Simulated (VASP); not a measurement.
Input for VASP

**POSCAR**
```
CoGa
1
    2.9376000000     0.0000000000     0.0000000000
    0.0000000000     2.9376000000     0.0000000000
    0.0000000000     0.0000000000     2.9376000000
Ga Co
1 1
Direct
  0.5000000000   0.5000000000   0.5000000000
  0.0000000000   0.0000000000   0.0000000000
```

**KPOINTS**
```
Automatic mesh
0
Gamma
9 9 9
0 0 0
```

### INCAR
```
SYSTEM = CoGa
PREC = Accurate
ENCUT = 400
EDIFF = 1E-6
NELM = 100
ALGO = Normal
LREAL = .FALSE.
LASPH = .TRUE.
ISMEAR = -1
SIGMA = 1.5
GGA = PE
LMAXMIX = 4
LWAVE = .FALSE.
LCHARG = .FALSE.
ISIF = 2
```

POTCAR, in this order: Ga_d Co (PBE.64 set). Program: vasp_std.

What VASP printed:

### standard output
```
 POSCAR found type information on POSCAR GaCo
 POSCAR found :  2 types and       2 ions
 Reading from existing POTCAR
 Reading from existing POTCAR
 LDA part: xc-table for (Slater+PW92), standard interpolation
 POSCAR, INCAR and KPOINTS ok, starting setup
 WAVECAR not read
 entering main loop
       N       E                     dE             d eps       ncg     rms          rms(c)
DAV:   1     0.841953923374E+02    0.84195E+02   -0.91682E+03  1106   0.219E+03
DAV:   2    -0.124076463244E+02   -0.96603E+02   -0.94212E+02  1078   0.331E+02
DAV:   3    -0.172025780855E+02   -0.47949E+01   -0.47302E+01  1281   0.770E+01
DAV:   4    -0.172757863919E+02   -0.73208E-01   -0.72951E-01  1331   0.854E+00
DAV:   5    -0.172775942606E+02   -0.18079E-02   -0.18069E-02  1398   0.115E+00    0.112E+01
DAV:   6    -0.183010223774E+02   -0.10234E+01   -0.27042E+01  1125   0.758E+01    0.137E+01
DAV:   7    -0.158774694375E+02    0.24236E+01   -0.98381E+00  1085   0.539E+01    0.223E+00
DAV:   8    -0.158778939888E+02   -0.42455E-03   -0.28694E-01  1142   0.528E+00    0.877E-01
DAV:   9    -0.158688708668E+02    0.90231E-02   -0.20306E-02  1409   0.234E+00    0.130E-01
DAV:  10    -0.158684623352E+02    0.40853E-03   -0.12271E-03  1482   0.467E-01    0.594E-02
DAV:  11    -0.158684556398E+02    0.66953E-05   -0.67010E-05  1352   0.116E-01    0.196E-02
DAV:  12    -0.158684556157E+02    0.24131E-07   -0.56564E-06  1087   0.149E-02

 -----------------------------------------------------------------------------
|                                                                             |
|           W    W    AA    RRRRR   N    N  II  N    N   GGGG   !!!           |
|           W    W   A  A   R    R  NN   N  II  NN   N  G    G  !!!           |
|           W    W  A    A  R    R  N N  N  II  N N  N  G       !!!           |
|           W WW W  AAAAAA  RRRRR   N  N N  II  N  N N  G  GGG   !            |
|           WW  WW  A    A  R   R   N   NN  II  N   NN  G    G                |
|           W    W  A    A  R    R  N    N  II  N    N   GGGG   !!!           |
|                                                                             |
|     Your highest band is occupied at some k-points! Unless you are          |
|     performing a calculation for an insulator or semiconductor, without     |
|     unoccupied bands, you have included TOO FEW BANDS!! Please increase     |
|     the parameter NBANDS in file INCAR to ensure that the highest band      |
|     is unoccupied at all k-points. It is always recommended to include      |
|     a few unoccupied bands to accelerate the convergence of                 |
|     molecular-dynamics runs (even for insulators or semiconductors),        |
|     since the presence of unoccupied bands improves wavefunction            |
|     prediction and helps to suppress 'band-crossings'.                      |
|                                                                             |
 -----------------------------------------------------------------------------

   1 F= -.15868456E+02 E0= -.11048820E+02  d E =-.963927E+01
```

**OUTCAR**
```
------------------------ aborting loop because EDIFF is reached ----------------------------------------
  FORCE on cell =-STRESS in cart. coord.  units (eV):
  Direction    XX          YY          ZZ          XY          YZ          ZX
  --------------------------------------------------------------------------------------
  Total        4.0460442      4.0460442      4.0460442      0.0000000      0.0000000      0.0000000
  in kB      255.7191349    255.7191349    255.7191349      0.0000000      0.0000000      0.0000000
  external PRESSURE =     255.7191349 kB  Pullay stress =       0.0000000 kB
  volume of cell :       25.35
      direct lattice vectors                 reciprocal lattice vectors
     2.937600000  0.000000000  0.000000000     0.340413943  0.000000000  0.000000000
     0.000000000  2.937600000  0.000000000     0.000000000  0.340413943  0.000000000
     0.000000000  0.000000000  2.937600000     0.000000000  0.000000000  0.340413943
 POSITION                                       TOTAL-FORCE (eV/Angst)
 -----------------------------------------------------------------------------------
      1.46880      1.46880      1.46880         0.000000      0.000000      0.000000
      0.00000      0.00000      0.00000         0.000000      0.000000      0.000000
 -----------------------------------------------------------------------------------
    total drift:                               -0.000000      0.000000      0.000000
  FREE ENERGIE OF THE ION-ELECTRON SYSTEM (eV)
  ---------------------------------------------------
  free  energy   TOTEN  =       -15.8684556157 eV

  energy  without entropy=       -6.2291839098  energy(sigma->0) =      -11.04881976
```
(Selected blocks of OUTCAR.)

Task: Read the log: what went wrong, and how is it fixed?

Result: The cause: SIGMA is far too large. The run ends without an error. Against the sound run, the energy per atom (σ→0) decreases by 0.307 eV/atom; the pressure goes up by 34.99 GPa. To mend it, set ISMEAR = 1, set SIGMA = 0.1.

The mended run (PBE GGA, plane waves, VASP's PBE PAW potentials (set 64)) converges, and its OSZICAR ends with
```
   1 F= -.10434374E+02 E0= -.10434823E+02  d E =0.134741E-02
```

The compound is CoGa in the CsCl type structure. The cell was not relaxed at this level. The run is not spin-polarised, so no magnetic state was tried. The warning about too few bands comes from the large smearing, which puts electrons into the highest band; the mended run has the same number of bands and gives no such warning.
